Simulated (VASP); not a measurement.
OSZICAR of a VASP run on Li3Al (atoms displaced from the space group 221 structure):

**OSZICAR**
```
       N       E                     dE             d eps       ncg     rms          rms(c)
DAV:   1     0.262450986183E+02    0.26245E+02   -0.50841E+03  3448   0.980E+02
DAV:   2    -0.166648126366E+01   -0.27912E+02   -0.27168E+02  3854   0.167E+02
DAV:   3    -0.939877892865E+01   -0.77323E+01   -0.76951E+01  6660   0.595E+01
DAV:   4    -0.960963615533E+01   -0.21086E+00   -0.21074E+00  4200   0.148E+01
DAV:   5    -0.961876824861E+01   -0.91321E-02   -0.91314E-02  5384   0.249E+00    0.139E+00
DAV:   6    -0.957822609005E+01    0.40542E-01   -0.33761E-02  3850   0.810E-01    0.767E-01
DAV:   7    -0.956082140798E+01    0.17405E-01   -0.34700E-02  3794   0.800E-01    0.143E-01
DAV:   8    -0.956022295896E+01    0.59845E-03   -0.34649E-03  5172   0.391E-01    0.481E-02
DAV:   9    -0.956021006093E+01    0.12898E-04   -0.11535E-04  4076   0.866E-02    0.448E-02
DAV:  10    -0.956019884294E+01    0.11218E-04   -0.30885E-05  4700   0.388E-02    0.200E-02
DAV:  11    -0.956020054113E+01   -0.16982E-05   -0.41874E-06  3678   0.209E-02    0.288E-03
DAV:  12    -0.956020034698E+01    0.19415E-06   -0.30023E-07  2172   0.583E-03
   1 F= -.95602003E+01 E0= -.95591217E+01  d E =-.215725E-02
```

Which electronic solver shows in the log?

It is blocked Davidson (ALGO = Normal, or the opening steps of other solvers). The INCAR had ALGO = Normal.

Can the final energy be trusted as converged?

Only as far as self-consistency, which was reached. The log doesn't test the k-mesh (7×7×7) or the plane-wave cutoff (400 eV, low for Li with its 1s electrons in the valence). It stopped with EDIFF = 1E-6, NELM = 100 (PBE GGA, plane waves, VASP's PBE PAW potentials (set 64)).

The structure was generated: Li3Al was put into an ordered model structure, which need not be its known phase. The cell was not relaxed at this level, atoms are displaced from their ideal sites.
